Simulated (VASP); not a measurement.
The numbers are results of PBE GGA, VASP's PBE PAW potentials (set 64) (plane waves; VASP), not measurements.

The input files of a VASP run:

POSCAR:
```
EuS
1
    0.0000000000     2.9232379184     2.9232379184
    2.9232379184     0.0000000000     2.9232379184
    2.9232379184     2.9232379184     0.0000000000
Eu S
1 1
Direct
  0.0000000000   0.0000000000   0.0000000000
  0.5000000000   0.5000000000   0.5000000000
```

File KPOINTS:
```
kpoints
0
gamma
  8 8 8
0 0 0
```

### INCAR
```
EDIFF = 1E-7   # SCF stop (eV)
PREC = Accurate
NELM = 100
ISIF = 2   # forces and stress, cell fixed
LREAL = .False.   # projection in real space or not
LWAVE = .False.
LASPH = .True.   # aspherical one-centre terms
ENCUT = 480
ISMEAR = 0
SYSTEM = EuS
ALGO = Normal
LMAXMIX = 6   # l cut-off of mixed one-centre charges
SIGMA = 0.05
GGA = PE
LCHARG = .False.
```

POTCAR, in this order: Eu_2 S (PBE.64 set). Program: vasp_std.

The resulting files:

### OUTCAR
```
 ion  position               nearest neighbor table
   1  0.000  0.000  0.000-   2 2.92   2 2.92   2 2.92   2 2.92   2 2.92   2 2.92
   2  0.500  0.500  0.500-   1 2.92   1 2.92   1 2.92   1 2.92   1 2.92   1 2.92
  LATTYP: Found a face centered cubic cell.
 ALAT       =     5.8464758368
 Subroutine PRICEL returns:
 Original cell was already a primitive cell.
 Subroutine GETGRP returns: Found 48 space group operations
The static configuration has the point symmetry O_h .
The dynamic configuration has the point symmetry O_h .
 Subroutine INISYM returns: Found 48 space group operations
 Subroutine IBZKPT returns following result:
 Found     29 irreducible k-points:

 Following reciprocal coordinates:
            Coordinates               Weight
  0.000000  0.000000  0.000000      1.000000
  0.125000  0.000000  0.000000      8.000000
  0.250000  0.000000  0.000000      8.000000
  0.375000  0.000000  0.000000      8.000000
  0.500000  0.000000  0.000000      4.000000
  0.125000  0.125000  0.000000      6.000000
  0.250000  0.125000  0.000000     24.000000
  0.375000  0.125000  0.000000     24.000000
  0.500000  0.125000  0.000000     24.000000
 -0.375000  0.125000  0.000000     24.000000
 -0.250000  0.125000  0.000000     24.000000
 -0.125000  0.125000  0.000000     12.000000
  0.250000  0.250000  0.000000      6.000000
  0.375000  0.250000  0.000000     24.000000
  0.500000  0.250000  0.000000     24.000000
 -0.375000  0.250000  0.000000     24.000000
 -0.250000  0.250000  0.000000     12.000000
  0.375000  0.375000  0.000000      6.000000
  0.500000  0.375000  0.000000     24.000000
 -0.375000  0.375000  0.000000     12.000000
  0.500000  0.500000  0.000000      3.000000
  0.375000  0.250000  0.125000     24.000000
  0.500000  0.250000  0.125000     48.000000
 -0.375000  0.250000  0.125000     24.000000
  0.500000  0.375000  0.125000     24.000000
 -0.375000  0.375000  0.125000     48.000000
 -0.250000  0.375000  0.125000     24.000000
 -0.375000  0.500000  0.125000     12.000000
 -0.250000  0.500000  0.250000      6.000000
   k-points           NKPTS =     29   k-points in BZ     NKDIM =     29   number of bands    NBANDS=     11
   number of dos      NEDOS =    301   number of ions     NIONS =      2
   total plane-waves  NPLWV =  27000
   dimension x,y,z NGX =    30 NGY =   30 NGZ =   30
   dimension x,y,z NGXF=    60 NGYF=   60 NGZF=   60
   ions per type =               1   1
   PREC   = accura    normal or accurate (medium, high low for compatibility)
   ISTART =      0    job   : 0-new  1-cont  2-samecut
   ICHARG =      2    charge: 1-file 2-atom 10-const
   ISPIN  =      1    spin polarized calculation?
   LNONCOLLINEAR =      F non collinear calculations
   LSORBIT =      F    spin-orbit coupling
   INIWAV =      1    electr: 0-lowe 1-rand  2-diag
   ENCUT  =  480.0 eV  35.28 Ry    5.94 a.u.   7.39  7.39  7.39*2*pi/ulx,y,z
   NELM   =    100;   NELMIN=  2; NELMDL= -5     # of ELM steps
   EDIFF  = 0.1E-06   stopping-criterion for ELM
   LREAL  =      F    real-space projection
   NLSPLINE    = F    spline interpolate recip. space projectors
   LMAXMIX     =    6 max onsite mixed and CHGCAR
   VOSKOWN=      0    Vosko Wilk Nusair interpolation
   EDIFFG = 0.1E-05   stopping-criterion for IOM
   NSW    =      0    number of steps for IOM
   NBLOCK =      1;   KBLOCK =      1    inner block; outer block
   IBRION =     -1    ionic relax: 0-MD 1-quasi-New 2-CG
   NFREE  =      0    steps in history (QN), initial steepest desc. (CG)
   ISIF   =      2    stress and relaxation
   ISYM   =      2    0-nonsym 1-usesym 2-fastsym
   TEIN   =    0.0    initial temperature
   TEBEG  =    0.0;   TEEND  =   0.0 temperature during run
   SMASS  =  -3.00    Nose mass-parameter (am)
...
```

File OSZICAR:
```
       N       E                     dE             d eps       ncg     rms          rms(c)
DAV:   1     0.656056334433E+02    0.65606E+02   -0.57516E+03   686   0.106E+03
DAV:   2    -0.442146445205E+01   -0.70027E+02   -0.65709E+02   945   0.282E+02
DAV:   3    -0.107545282262E+02   -0.63331E+01   -0.59122E+01  1064   0.627E+01
DAV:   4    -0.109066803812E+02   -0.15215E+00   -0.15184E+00  1022   0.764E+00
DAV:   5    -0.109089049852E+02   -0.22246E-02   -0.22235E-02  1020   0.917E-01    0.142E+01
DAV:   6    -0.106171596194E+02    0.29175E+00   -0.87698E-01  1028   0.566E+00    0.988E+00
DAV:   7    -0.106328261840E+02   -0.15667E-01   -0.17751E-01  1108   0.284E+00    0.308E+00
DAV:   8    -0.106347354698E+02   -0.19093E-02   -0.25010E-02  1009   0.109E+00    0.114E-01
DAV:   9    -0.106350966066E+02   -0.36114E-03   -0.76625E-04   838   0.241E-01    0.117E-01
DAV:  10    -0.106354133086E+02   -0.31670E-03   -0.47650E-04   825   0.163E-01    0.695E-02
DAV:  11    -0.106354032565E+02    0.10052E-04   -0.72075E-05  1060   0.575E-02    0.212E-02
DAV:  12    -0.106354041731E+02   -0.91663E-06   -0.29676E-06   803   0.146E-02    0.122E-02
DAV:  13    -0.106354041549E+02    0.18215E-07   -0.68940E-07  1116   0.812E-03
   1 F= -.10635404E+02 E0= -.10635404E+02  d E =-.301656E-16
```

File OUTCAR:
```
------------------------ aborting loop because EDIFF is reached ----------------------------------------
  FORCE on cell =-STRESS in cart. coord.  units (eV):
  Direction    XX          YY          ZZ          XY          YZ          ZX
  --------------------------------------------------------------------------------------
  Total        0.2798017      0.2798017      0.2798017      0.0000000      0.0000000     -0.0000000
  in kB        8.9730151      8.9730151      8.9730151      0.0000000      0.0000000     -0.0000000
  external PRESSURE =       8.9730151 kB  Pullay stress =       0.0000000 kB
  volume of cell :       49.96
      direct lattice vectors                 reciprocal lattice vectors
     0.000000000  2.923237918  2.923237918    -0.171043211  0.171043211  0.171043211
     2.923237918  0.000000000  2.923237918     0.171043211 -0.171043211  0.171043211
     2.923237918  2.923237918  0.000000000     0.171043211  0.171043211 -0.171043211
  FREE ENERGIE OF THE ION-ELECTRON SYSTEM (eV)
  ---------------------------------------------------
  free  energy   TOTEN  =       -10.6354041549 eV

  energy  without entropy=      -10.6354041549  energy(sigma->0) =      -10.63540415
```
(Selected blocks of OUTCAR.)

The 4f electrons are frozen in the core of the lanthanide potential, so 4f levels, which can set the real gap, and their magnetism are missing.

The compound is EuS in the rock salt structure. This cell was strained or had an atom moved on purpose.
